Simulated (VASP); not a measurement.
These are PBE GGA, VASP's PBE PAW potentials (set 64) (plane waves; VASP) values and carry that method's errors.

Input for VASP

File POSCAR:
```
Mg16
1.0
  6.4205937559   0.0000000000   0.0000000000
  3.2102963779   5.5603973417   0.0000000000
  0.0000000000   0.0000000000  21.4107702328
Mg
16
Cartesian
  6.4205903789   1.8534639271   6.7221994372
  3.2102935010   1.8534639271   6.7221994372
  8.0257385679   4.6336625980   6.7221994372
  4.8154416899   4.6336625980   6.7221994372
  0.0000000000   0.0000000000   9.3726275421
  3.2102968779   0.0000000000   9.3726275421
  1.6051481890   2.7801986708   9.3726275421
  4.8154450669   2.7801986708   9.3726275421
  6.4205903789   1.8534639271  12.0381426907
  3.2102935010   1.8534639271  12.0381426907
  8.0257385679   4.6336625980  12.0381426907
  4.8154416899   4.6336625980  12.0381426907
  0.0000000000   0.0000000000  14.6885707956
  3.2102968779   0.0000000000  14.6885707956
  1.6051481890   2.7801986708  14.6885707956
  4.8154450669   2.7801986708  14.6885707956
```

KPOINTS:
```
K-points
0
G
  5 5 1
0 0 0
```

INCAR:
```
# general
SYSTEM = Mg16
PREC   = Normal
ENCUT  = 400
LREAL  = .FALSE.
LASPH  = .TRUE.

# electronic loop
EDIFF  = 1E-6
NELM   = 100
NELMIN = 4
ALGO   = Normal

# smearing
ISMEAR = 1
SIGMA  = 0.1

# functional
GGA    = PE

# output
LWAVE  = .FALSE.
LCHARG = .FALSE.
LORBIT = 11
LVHAR  = .TRUE.

# other
LDIPOL = .TRUE.
IDIPOL = 3
DIPOL  = 0.5 0.5 0.5
```

POTCAR, in this order: Mg (PBE.64 set). Program: vasp_std. Read from the step before: WAVECAR.

The resulting files:

**OSZICAR**
```
       N       E                     dE             d eps       ncg     rms          rms(c)
DAV:   1    -0.217209778547E+02   -0.21721E+02   -0.87386E-07   218   0.232E-03    0.208E-04
DAV:   2    -0.217209778584E+02   -0.37558E-08   -0.45583E-08   176   0.128E-03    0.904E-05
DAV:   3    -0.217209778652E+02   -0.68068E-08   -0.26576E-08   152   0.897E-04    0.340E-05
DAV:   4    -0.217209778667E+02   -0.14101E-08   -0.13868E-08   152   0.640E-04
   1 F= -.21720978E+02 E0= -.21717346E+02  d E =-.108949E-01
```

### OUTCAR
```
------------------------ aborting loop because EDIFF is reached ----------------------------------------
  FORCE on cell =-STRESS in cart. coord.  units (eV):
  Direction    XX          YY          ZZ          XY          YZ          ZX
  --------------------------------------------------------------------------------------
  Total       -6.5036483     -6.5036484      0.0179777      0.0000006      0.0000000      0.0000000
  in kB      -13.6318349    -13.6318351      0.0376817      0.0000012      0.0000000      0.0000000
  external PRESSURE =      -9.0753294 kB  Pullay stress =       0.0000000 kB
  volume of cell :      764.39
      direct lattice vectors                 reciprocal lattice vectors
     6.420593756  0.000000000  0.000000000     0.155748835 -0.089921617  0.000000000
     3.210296378  5.560397342  0.000000000     0.000000000  0.179843263  0.000000000
     0.000000000  0.000000000 21.410770233     0.000000000  0.000000000  0.046705466
 POSITION                                       TOTAL-FORCE (eV/Angst)
 -----------------------------------------------------------------------------------
      6.42059      1.85346      6.72220        -0.000000      0.000000      0.004064
      3.21029      1.85346      6.72220        -0.000000     -0.000000      0.004064
      8.02574      4.63366      6.72220         0.000000      0.000000      0.004064
      4.81544      4.63366      6.72220         0.000000      0.000000      0.004064
      0.00000      0.00000      9.37263         0.000000     -0.000000     -0.013366
      3.21030      0.00000      9.37263        -0.000000      0.000000     -0.013366
      1.60515      2.78020      9.37263        -0.000000      0.000000     -0.013366
      4.81545      2.78020      9.37263         0.000000      0.000000     -0.013366
      6.42059      1.85346     12.03814         0.000000     -0.000000      0.013366
      3.21029      1.85346     12.03814        -0.000000     -0.000000      0.013366
      8.02574      4.63366     12.03814        -0.000000      0.000000      0.013366
      4.81544      4.63366     12.03814         0.000000     -0.000000      0.013366
      0.00000      0.00000     14.68857        -0.000000     -0.000000     -0.004064
      3.21030      0.00000     14.68857        -0.000000     -0.000000     -0.004064
      1.60515      2.78020     14.68857         0.000000     -0.000000     -0.004064
      4.81545      2.78020     14.68857         0.000000      0.000000     -0.004064
 -----------------------------------------------------------------------------------
    total drift:                               -0.000220     -0.000127      0.000039
  FREE ENERGIE OF THE ION-ELECTRON SYSTEM (eV)
  ---------------------------------------------------
  free  energy   TOTEN  =       -21.7209778667 eV

  energy  without entropy=      -21.7100829633  energy(sigma->0) =      -21.71734623

 total charge

# of ion       s       p       d       tot
------------------------------------------
    1        0.216   0.107   0.007   0.330
    2        0.216   0.107   0.007   0.330
    3        0.216   0.107   0.007   0.330
    4        0.216   0.107   0.007   0.330
    5        0.210   0.120   0.010   0.341
    6        0.210   0.120   0.010   0.341
    7        0.210   0.120   0.010   0.341
    8        0.210   0.120   0.010   0.341
    9        0.210   0.120   0.010   0.341
   10        0.210   0.120   0.010   0.341
   11        0.210   0.120   0.010   0.341
   12        0.210   0.120   0.010   0.341
   13        0.216   0.107   0.007   0.330
   14        0.216   0.107   0.007   0.330
   15        0.216   0.107   0.007   0.330
   16        0.216   0.107   0.007   0.330
--------------------------------------------------
tot          3.410   1.814   0.140   5.364
```
(Selected blocks of OUTCAR.)

The cell is a thin slab with vacuum, built from Mg (hcp): (001) face.
